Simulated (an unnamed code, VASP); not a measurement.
**MoS2: VASP beside the unnamed code**

One calculation is typed for both programs; each brings its own data sets. How far apart do they land? The cell is taken from a series of runs on this material, whose earlier steps may have relaxed, scaled, displaced or heated it; both programs get it as it stands. Other levels of theory on this material are compared in a session of their own.

Program: the unnamed code. Level of theory: plane waves, with VASP 6.6.1 beside it; PBE, spin-orbit coupling. Results are calculated unless marked as measured.

### Step 1. Starting point

The cell holds 3 atoms: 1 Mo and 2 S. Cell: a = 3.154 Å, b = 3.154 Å, c = 29.500 Å, α = 90.0°, β = 90.0°, γ = 120.0°. Vacuum lies along c.

### Step 2. The unnamed code: single point, PBE, spin-orbit coupling

The unnamed code runs on its fully relativistic PAW (standard-fr) files.

A single point takes one fixed geometry, so differences don't come from the geometry; what else differs is listed under the comparison.

Contents of input.yaml:

```yaml
crystal:
  lattice:
    - [3.1539850766, 0.0, 0.0]
    - [-1.5769925383, 2.7314311995, 0.0]
    - [0.0, 0.0, 29.5]
  atoms:
    - { symbol: Mo, position: [0.3333333333, 0.6666666667, 0.5] }
    - { symbol: S, position: [0.6666666667, 0.3333333333, 0.553136382] }
    - { symbol: S, position: [0.6666666667, 0.3333333333, 0.446863618] }
  periodic: [true, true, false]
kpoints:
  mp_grid: { grid: [9, 9, 1] }
  band_path:
    path: [[0.0, 0.0, 0.0], [0.5, 0.0, 0.0], [0.3333333333, 0.3333333333, 0.0]]
    npoints: 1
hamiltonian:
  xc: pbe
scf:
  occupations: { method: fixed }
  n_extra_bands: 10
magnetization:
  noncollinear: true
  spin_orbit: true
output:
  eigenvalues: true
```

On the command line:

```console
$ dft run input.yaml --threads 3 --pin off --max-ram 92160MiB --backend cuda --devices 1 --max-vram 13GiB --events-out ev --progress --plain --runs-dir out
```

Numbers of over 12 decimals in the logs are rounded to 6 here.

The log of the run:

```text
scf.n_extra_bands = 10 over 26 filled bands (N_el = 26.0): the run solves 36 bands
GPUs: using 1 of 1 available (devices: 1).
Engine: dft, x86_64-unknown-linux-gnu
Pseudopotentials: kind: paw_fr
Pseudopotential: Mo, paw_fr, valence charge 14, recommended cutoff 420 eV (normal), Mo.paw#standard-fr
Pseudopotential: S, paw_fr, valence charge 6, recommended cutoff 420 eV (normal), S.paw#standard-fr
Functional definition: PBE
  parameter kappa = 0.804
  parameter beta = 0.066725
  exchange = pbe_x(kappa = kappa, mu = beta*pi^2/3)
  correlation = pbe_c(beta = beta)
non-collinear run that drives no moment, with spin-orbit: no starting moment large enough to seed its density (crystal.atoms[].spin), no starting occupations that ask for one, no magnetisation constraint and no magnetic field, so the semilocal B_xc is pinned to zero
device memory: the entry about to start is reckoned to put 6.2 GiB on a device that reports 34.8 GiB free (of which the cap on the GPU budget leaves the run 13.0 GiB)
GPU FFT provider: cuFFT
GPU libraries: cuBLAS 13.8.2, cuFFT 12.4.0, cuSOLVER 12.3.4
Crystal: 3 atoms, lattice volume = 254.139 Å³
Basis set: ecut = 420 eV, 4935 PW (Γ)
Bands: 36, of which v1, the nominal top of the filled ones, is band 26 counted from 1 (25 counted from 0)
Symmetry: 12 space group operations + 12 with time reversal
Magnetic group: BNS 187.210 (UNI 1440), of the structure as read, at distance tolerance 6.3e-5 Å
k-points: 12 of 81 (time reversal used)
Projection manifold: j_resolved (fully-relativistic pseudo-atomic orbitals)
Non-local potential: Mo, projectors of the file, l = 0: 3, l = 1: 4, l = 2: 4, l = 3: 2
Non-local potential: S, projectors of the file, l = 0: 2, l = 1: 4, l = 2: 4
PAW form: soft (Blöchl's): semilocal exchange-correlation on the pseudo side does not see the compensation charge
PAW one-centre angular grid: Mo, 590 points (default); XC on 64 Gauss nodes
PAW one-centre angular grid: S, 110 points (default); XC on 64 Gauss nodes
Initial density: superposition of atomic densities (neutral atoms: chi_scale 0, normalization atom)
Initial wavefunctions: pseudopotential atomic-orbital guess
GPU buffer pool allocated for 115200 grid points (all kernels)
GPU transforms: local potential and band sums: pruned to the plane-wave sphere, on 24×24×200
Functional: x = pbe(κ = 0.804, μ = 0.219515), c = pbe(β = 0.066725)
SCF iter   1: F=—  HF=-6765.429266 eV  |F-HF|=—  |Δ(HF+E_count)|=         —  Δρ=4.05e-2  dr2=6.33e0  dr2_m=0.00e0 (ungated)  ethr=3.10e-3  |M|=0.00e0 ∫|m|=0.00e0 μB  |m|>n=0.0e0 m-floor=0.0e0 τ_xc=0.0e0  β_m=0.30  ⟨swp⟩=7.8  Hψ=2730  notcnv=0  defer=60
preconditioner: auto → none  [insulator: Δε(μ)=1.784 eV  Ē_g=9.801 eV  n_scr=16 (ndim 8)  ℏωp=9.9 eV  f_vac=0.756  ε∞_Penn≈2.0]
SCF iter   2: F=—  HF=-6764.531377 eV  |F-HF|=—  |Δ(HF+E_count)|=   8.98e-1  Δρ=2.02e-2  dr2=3.58e0  dr2_m=0.00e0 (ungated)  ethr=3.10e-3  |M|=0.00e0 ∫|m|=0.00e0 μB  |m|>n=0.0e0 m-floor=0.0e0 τ_xc=0.0e0  β_m=0.26  ⟨swp⟩=5.2  Hψ=1345  notcnv=0  defer=65
SCF iter   3: F=—  HF=-6764.066271 eV  |F-HF|=—  |Δ(HF+E_count)|=   4.65e-1  Δρ=1.35e-2  dr2=4.23e-1  dr2_m=0.00e0 (ungated)  ethr=3.10e-3  |M|=0.00e0 ∫|m|=0.00e0 μB  |m|>n=0.0e0 m-floor=0.0e0 τ_xc=0.0e0  β_m=0.30  ⟨swp⟩=4.6  Hψ=1088  notcnv=0  defer=68
SCF iter   4: F=—  HF=-6763.990358 eV  |F-HF|=—  |Δ(HF+E_count)|=   7.59e-2  Δρ=5.67e-3  dr2=3.80e-2  dr2_m=0.00e0 (ungated)  ethr=1.63e-3  |M|=0.00e0 ∫|m|=0.00e0 μB  |m|>n=0.0e0 m-floor=0.0e0 τ_xc=0.0e0  β_m=0.47  ⟨swp⟩=2.5  Hψ=688  notcnv=0  defer=63
SCF iter   5: F=—  HF=-6763.985485 eV  |F-HF|=—  |Δ(HF+E_count)|=   4.87e-3  Δρ=1.60e-3  dr2=3.89e-3  dr2_m=0.00e0 (ungated)  ethr=1.46e-4  |M|=0.00e0 ∫|m|=0.00e0 μB  |m|>n=0.0e0 m-floor=0.0e0 τ_xc=0.0e0  β_m=0.46  ⟨swp⟩=2.9  Hψ=752  notcnv=0  defer=72
SCF iter   6: F=—  HF=-6763.985389 eV  |F-HF|=—  |Δ(HF+E_count)|=   9.66e-5  Δρ=3.98e-4  dr2=2.41e-4  dr2_m=0.00e0 (ungated)  ethr=1.50e-5  |M|=0.00e0 ∫|m|=0.00e0 μB  |m|>n=0.0e0 m-floor=0.0e0 τ_xc=0.0e0  β_m=0.73  ⟨swp⟩=3.1  Hψ=936  notcnv=0  defer=72
SCF iter   7: F=—  HF=-6763.985490 eV  |F-HF|=—  |Δ(HF+E_count)|=   1.02e-4  Δρ=4.46e-4  dr2=3.60e-4  dr2_m=0.00e0 (ungated)  ethr=9.29e-7  |M|=0.00e0 ∫|m|=0.00e0 μB  |m|>n=0.0e0 m-floor=0.0e0 τ_xc=0.0e0  β_m=0.73  ⟨swp⟩=2.8  Hψ=914  notcnv=0  defer=72
SCF iter   8: F=—  HF=-6763.985349 eV  |F-HF|=—  |Δ(HF+E_count)|=   1.41e-4  Δρ=6.71e-5  dr2=7.50e-6  dr2_m=0.00e0 (ungated)  ethr=9.29e-7  |M|=0.00e0 ∫|m|=0.00e0 μB  |m|>n=0.0e0 m-floor=0.0e0 τ_xc=0.0e0  β_m=0.76  ⟨swp⟩=2.5  Hψ=837  notcnv=0  defer=72
SCF iter   9: F=—  HF=-6763.985339 eV  |F-HF|=—  |Δ(HF+E_count)|=   1.06e-5  Δρ=7.36e-6  dr2=9.91e-8  dr2_m=0.00e0 (ungated)  ethr=3.85e-10  |M|=0.00e0 ∫|m|=0.00e0 μB  |m|>n=0.0e0 m-floor=0.0e0 τ_xc=0.0e0  β_m=0.82  ⟨swp⟩=27.8  Hψ=4513  notcnv=0
SCF iter  10: F=-6763.985339 eV  HF=-6763.985339 eV  |F-HF|=1.67e-8  |Δ(HF+E_count)|=   1.14e-8  Δρ=4.38e-6  dr2=2.80e-8  dr2_m=0.00e0 (ungated)  ethr=3.81e-10  |M|=0.00e0 ∫|m|=0.00e0 μB  |m|>n=0.0e0 m-floor=0.0e0 τ_xc=0.0e0  ⟨swp⟩=1.7  Hψ=1149  notcnv=0
SCF 1 converged in 10 iterations: F = -6763.985339 eV  dr2 = 2.80e-8
  greatest PAW one-centre occupation: 0.998 electrons in one spin orbital (limit 2), on the Mo atom at site 0 (counted from 0), in its partial waves of l = 0
device memory: the entry about to start is reckoned to put 3.9 GiB on a device that reports 34.7 GiB free (of which the cap on the GPU budget leaves the run 13.0 GiB)
NSCF: frozen V_eff on 3 k-points
SCF converged after 10 iterations
Magnetization: |M| = 0.0000 μB,  M = (+0.0000, +0.0000, +0.0000) μB
Absolute magnetization: 0.0000 μB (∫|m|)
  site 0: m = (+0.0000, +0.0000, +0.0000) μB, |m| = 0.0000 μB  (R = 0.99 Å)
  site 1: m = (+0.0000, +0.0000, +0.0000) μB, |m| = 0.0000 μB  (R = 0.99 Å)
  site 2: m = (+0.0000, +0.0000, +0.0000) μB, |m| = 0.0000 μB  (R = 0.99 Å)
Free energy (F): -6763.985339 eV
Harris-Foulkes:  -6763.985339 eV  (|F-HF|=1.67e-8)
Internal energy: -6763.985339 eV  (E = F + TS)
E sigma→0 (E₀):  -6763.985339 eV
Fermi energy:    -5.845110 eV
--- Per-component energies (eV) ---
  E_band       = -576.059824
  E_kinetic    = 656.221357
  E_local      = -43989.482861  (includes V_loc(G=0)·N_el)
  E_nonlocal   = 198.766007
  E_hartree    = 21558.369379
  E_xc         = -378.528447
  E_vxc        = -405.023911  (∫ρ·V_xc dr)
  E_paw        = -4402.514795  (= ΣΔE_a)
  E_vpaw       = -153.284400  (= ΣTr[D̂ρ^β])
  E_aug_tail   = 0.000040  (compensation charges beyond the density's cutoff)
  E_ewald      = 19593.183980
  E_smearing   = -0.000000  (= −TS)
  E_closure    = 0.000000  (closes the sum)
  Σ components = -6763.985339   (vs F -6763.985339, Δ=0.00e0)
--- Band table (eV; the first three rows and the last of 12) ---
  k-point 0: bands = [... 22 lower, -7.3258, -7.3258, -5.9966, -5.9966, -3.1229, -3.1229, -3.0432, -3.0432, ... 6 higher]
  k-point 1: bands = [... 22 lower, -7.0120, -7.0120, -6.0856, -6.0856, -3.3268, -3.3268, -3.2623, -3.2623, ... 6 higher]
  k-point 2: bands = [... 22 lower, -7.1658, -7.1658, -6.5288, -6.5288, -3.7562, -3.7562, -3.4258, -3.4258, ... 6 higher]
  k-point 11: bands = [... 22 lower, -8.1319, -8.1085, -5.9919, -5.8451, -4.1461, -4.1433, -2.8989, -2.8664, ... 6 higher]
```

Elapsed: 7.1 s, on 1 × NVIDIA H100 80GB HBM3 (shared by up to 6 runs) with 3 threads of AMD EPYC 7R13 (Zen 3), shared host; peak memory 0.99 GiB.

### Step 3. VASP: single point, PBE, spin-orbit coupling

The same cell, functional and mesh now go to VASP, with its own data sets.

Lines of VASP's logs that name or quote its potential files are left out.

Contents of INCAR:

```
SYSTEM = MoS2
PREC = Accurate
ENCUT = 400
EDIFF = 1E-06
NELM = 200
ISMEAR = 0
SIGMA = 0.01
LREAL = .FALSE.
ALGO = Normal
GGA = PE
LNONCOLLINEAR = .TRUE.
MAGMOM = 0 0 0 0 0 0 0 0 0
NBANDS = 38
GGA_COMPAT = .FALSE.
LASPH = .TRUE.
LSORBIT = .TRUE.
LMAXMIX = 4
LORBIT = 11
LWAVE = .FALSE.
LCHARG = .FALSE.
ISIF = 2
LDIPOL = .TRUE.
IDIPOL = 3
DIPOL = 0.5 0.5 0.5
LVHAR = .TRUE.
EFERMI = MIDGAP
NELMDL = -8
KPAR = 2
```

Contents of POSCAR:

```
MoS2
1.0
    3.1539850766      0.0000000000      0.0000000000
   -1.5769925383      2.7314311995      0.0000000000
    0.0000000000      0.0000000000     29.5000000000
Mo S
1 2
Direct
    0.3333333333      0.6666666667      0.5000000000
    0.6666666666      0.3333333334      0.5531363820
    0.6666666666      0.3333333334      0.4468636180
```

Contents of KPOINTS:

```
Automatic mesh
0
Gamma
9 9 1
0 0 0
```

PAW data sets: Mo_sv and S (PBE family, release 64).

On the command line:

```console
$ mpirun -np 2 vasp_ncl
```

The log of the run:

```text
[banner, memory and clock lines left out]
running    2 mpi-ranks, on    1 nodes
 distrk:  each k-point on    1 cores,    2 groups
 distr:  one band on    1 cores,    1 groups

 POSCAR found type information on POSCAR MoS
 POSCAR found :  2 types and       3 ions
 LDA part: xc-table for (Slater+PW92), standard interpolation
 POSCAR, INCAR and KPOINTS ok, starting setup
 FFT: planning ... GRIDC
 FFT: planning ... GRID_SOFT
 FFT: planning ... GRID
 WAVECAR not read
 entering main loop
       N       E                     dE             d eps       ncg     rms          rms(c)
DAV:   1     0.183820879763E+03    0.18382E+03   -0.11120E+04  1860   0.844E+02
DAV:   2    -0.535664043420E+01   -0.18918E+03   -0.18212E+03  2074   0.227E+02
DAV:   3    -0.230428171801E+02   -0.17686E+02   -0.17529E+02  1884   0.654E+01
DAV:   4    -0.234077298492E+02   -0.36491E+00   -0.36232E+00  1794   0.104E+01
DAV:   5    -0.234177810971E+02   -0.10051E-01   -0.10045E-01  1742   0.170E+00
DAV:   6    -0.234181885186E+02   -0.40742E-03   -0.40739E-03  1852   0.339E-01
DAV:   7    -0.234182098500E+02   -0.21331E-04   -0.21331E-04  1824   0.722E-02
DAV:   8    -0.234182107034E+02   -0.85334E-06   -0.85317E-06  1618   0.142E-02    0.245E+01
DAV:   9    -0.223367705673E+02    0.10814E+01   -0.58811E+00  1536   0.206E+01    0.896E+00
DAV:  10    -0.221694795113E+02    0.16729E+00   -0.27425E+00  1580   0.139E+01    0.599E+00
DAV:  11    -0.219421244715E+02    0.22736E+00   -0.47161E-01  1616   0.638E+00    0.189E+00
DAV:  12    -0.219448579222E+02   -0.27335E-02   -0.55762E-02  1726   0.145E+00    0.989E-01
DAV:  13    -0.219389306998E+02    0.59272E-02   -0.10727E-02  1632   0.941E-01    0.287E-01
DAV:  14    -0.219384409178E+02    0.48978E-03   -0.18066E-03  1916   0.284E-01    0.118E-01
[...]
DAV:  22    -0.219384991086E+02   -0.14324E-04   -0.33952E-07  1298   0.295E-03    0.159E-03
DAV:  23    -0.219385172129E+02   -0.18104E-04   -0.43160E-07  1218   0.276E-03    0.222E-03
DAV:  24    -0.219385241706E+02   -0.69577E-05   -0.34245E-07  1292   0.149E-03    0.126E-03
DAV:  25    -0.219385301557E+02   -0.59850E-05   -0.16050E-07  1232   0.172E-03    0.365E-04
DAV:  26    -0.219385337744E+02   -0.36187E-05   -0.87376E-08  1174   0.896E-04    0.273E-04
DAV:  27    -0.219385351030E+02   -0.13286E-05   -0.16359E-08  1102   0.414E-04    0.288E-04
DAV:  28    -0.219385361473E+02   -0.10443E-05   -0.17712E-08  1050   0.370E-04    0.118E-04
DAV:  29    -0.219385363863E+02   -0.23897E-06   -0.11837E-09  1016   0.229E-04
   1 F= -.21938536E+02 E0= -.21938536E+02  d E =0.000000E+00  mag=     0.0000     0.0000    -0.0000
```

From OUTCAR (step 3):

```text
ion  position               nearest neighbor table
   1  0.333  0.667  0.500-   2 2.40   3 2.40   2 2.40   3 2.40   2 2.40   3 2.40
   2  0.667  0.333  0.553-   1 2.40   1 2.40   1 2.40
   3  0.667  0.333  0.447-   1 2.40   1 2.40   1 2.40

  LATTYP: Found a hexagonal cell.
 ALAT       =     3.1539850766
 C/A-ratio  =     9.3532465384

 Subroutine GETGRP returns: Found 12 space group operations
 (whereof 12 operations were pure point group operations)

The static configuration has the point symmetry D_3h.

 Found     19 irreducible k-points:

   k-points           NKPTS =     19   k-points in BZ     NKDIM =     19   number of bands    NBANDS=     38

   dimension x,y,z NGX =    24 NGY =   24 NGZ =  192
   dimension x,y,z NGXF=    48 NGYF=   48 NGZF=  384

   ENCUT  =  400.0 eV  29.40 Ry    5.42 a.u.   5.14  5.14 48.11*2*pi/ulx,y,z

   NELECT =      26.0000    total number of electrons

 k-points in reciprocal lattice and weights: Automatic mesh
   0.00000000  0.00000000  0.00000000       0.012
   0.11111111  0.00000000  0.00000000       0.037
  -0.11111111 -0.00000000  0.00000000       0.037
   0.22222222  0.00000000  0.00000000       0.037
  -0.22222222 -0.00000000  0.00000000       0.037
   0.33333333  0.00000000  0.00000000       0.037
  -0.33333333 -0.00000000  0.00000000       0.037
   0.44444444  0.00000000  0.00000000       0.037
  -0.44444444 -0.00000000  0.00000000       0.037
[...]
-0.33333333 -0.22222222  0.00000000       0.074
   0.33333333  0.33333333  0.00000000       0.025

 dipolmoment           0.000000      0.000000     -0.000000 electrons x Angstroem

 average (electrostatic) potential at core
       1 -84.7773       2 -94.4990       3 -94.4990

 E-fermi :  -2.2868

 k-point     1 :       0.0000    0.0000    0.0000
  band No.  band energies     occupation
    ...
     22      -4.7035      1.00000
     23      -4.6181      1.00000
     24      -4.6181      1.00000
     25      -3.2972      1.00000
     26      -3.2972      1.00000
     27      -0.4169      0.00000
     28      -0.4169      0.00000
     29      -0.3375      0.00000
     30      -0.3375      0.00000
     31      -0.1354      0.00000
    ...

 k-point     2 :       0.1111    0.0000    0.0000
  band No.  band energies     occupation
    ...
     22      -4.9461      1.00000
     23      -4.3092      1.00000
     24      -4.3092      1.00000
     25      -3.3866      1.00000
     26      -3.3866      1.00000
     27      -0.6202      0.00000
     28      -0.6202      0.00000
     29      -0.5542      0.00000
     30      -0.5542      0.00000
     31      -0.3388      0.00000
    ...

 k-point     3 :      -0.1111   -0.0000    0.0000
  band No.  band energies     occupation
    ...
     22      -4.9461      1.00000
     23      -4.3092      1.00000
     24      -4.3092      1.00000
     25      -3.3866      1.00000
     26      -3.3866      1.00000
     27      -0.6202      0.00000
     28      -0.6202      0.00000
     29      -0.5542      0.00000
     30      -0.5542      0.00000
     31      -0.3388      0.00000
    ...

  Total        0.8725352      0.8725352      0.1771365      0.0000000     -0.0000000      0.0000000
  in kB        5.5007465      5.5007465      1.1167260      0.0000000     -0.0000000      0.0000000
  external PRESSURE =       4.0394064 kB  Pullay stress =       0.0000000 kB

  energy-cutoff  :      400.00
  volume of cell :      254.14
      direct lattice vectors                 reciprocal lattice vectors
     3.153985077  0.000000000  0.000000000     0.317059205  0.183054217  0.000000000
    -1.576992538  2.731431199  0.000000000     0.000000000  0.366108434  0.000000000
     0.000000000  0.000000000 29.500000000     0.000000000  0.000000000  0.033898305

 POSITION                                       TOTAL-FORCE (eV/Angst)
 -----------------------------------------------------------------------------------
     -0.00000      1.82095     14.75000        -0.000000      0.000000      0.000000
      1.57699      0.91048     16.31752         0.000000      0.000000      0.096445
      1.57699      0.91048     13.18248         0.000000     -0.000000     -0.096445
 -----------------------------------------------------------------------------------
    total drift:                                0.000000     -0.000000     -0.000000

  FREE ENERGIE OF THE ION-ELECTRON SYSTEM (eV)
  ---------------------------------------------------
  free  energy   TOTEN  =       -21.9385363863 eV

  energy  without entropy=      -21.9385363863  energy(sigma->0) =      -21.93853639

 vacuum level on the upper side and lower side of the slab         2.680         2.680

 Spin-Orbit-Coupling matrix elements
 Ion:    1  E_soc:     -0.1913946
 Ion:    2  E_soc:     -0.0022425
 Ion:    3  E_soc:     -0.0022425

 total charge
# of ion       s       p       d       tot
------------------------------------------
    1        2.293   6.227   3.955  12.474
    2        1.364   2.342   0.000   3.705
    3        1.364   2.342   0.000   3.705
--------------------------------------------------
tot          5.020  10.910   3.955  19.885

 magnetization (x)
# of ion       s       p       d       tot
------------------------------------------
    1        0.000   0.000   0.000   0.000
    2        0.000   0.000   0.000   0.000
    3        0.000  -0.000   0.000  -0.000
--------------------------------------------------
tot          0.000   0.000   0.000   0.000

 magnetization (y)
# of ion       s       p       d       tot
------------------------------------------
    1        0.000   0.000   0.000   0.000
    2       -0.000   0.000   0.000   0.000
    3        0.000   0.000   0.000   0.000
--------------------------------------------------
tot         -0.000   0.000   0.000   0.000

 magnetization (z)
# of ion       s       p       d       tot
------------------------------------------
    1        0.000   0.000   0.000   0.000
    2        0.000  -0.000   0.000  -0.000
    3        0.000  -0.000   0.000  -0.000
--------------------------------------------------
tot          0.000  -0.000   0.000   0.000

[... 3 further parts left out ...]
```

### Step 4. Comparison

Known differences besides the potentials themselves: spin-orbit coupling enters by fully relativistic files in the unnamed code and inside the spheres in VASP; fixed occupations in the unnamed code, narrow Gaussian smearing in VASP; the unnamed code cuts the interaction across the vacuum, VASP repeats the sheet with a dipole correction (LDIPOL); the cutoff is 420 eV in the unnamed code and 400 eV in VASP. Total energies have different zeros and are not compared.

Both answers:

| quantity | unnamed code | VASP | difference |
| --- | --- | --- | --- |
| gap on the k mesh (eV) | 1.699 | 1.703 | -0.004 |

A gap on the mesh is an upper bound, since the band edges may lie between its points. Where the cell holds vacuum, a pressure given here is an average over it and none of the material.

### Step 5. Outcome

* difference in gap on the k mesh (single point, PBE, spin-orbit coupling): -0.0039 eV

What this shows: The difference in gap on the k mesh is -0.0039 eV (single point, PBE, spin-orbit coupling), within the 0.08 eV picked in this series as the mark of a large difference. 6 further pairs of this series are not shown here. How closely two codes agree says nothing of how well the functional describes the real material.

[Lines on the potential files, build, host, timing and source positions are cut from VASP's logs without a mark.]

[Logs are printed without paths, hosts, clocks, repeated set-up lines and the standing remarks that a program may print on its own settings, such as how far it seeks lower states.]

[Hosts, paths, dates, database ids (printed as entryN), source tags and the programs' standing remarks are cut or masked in the printed files.]

[VASP runs that did not converge can be left out without a line of their own.]
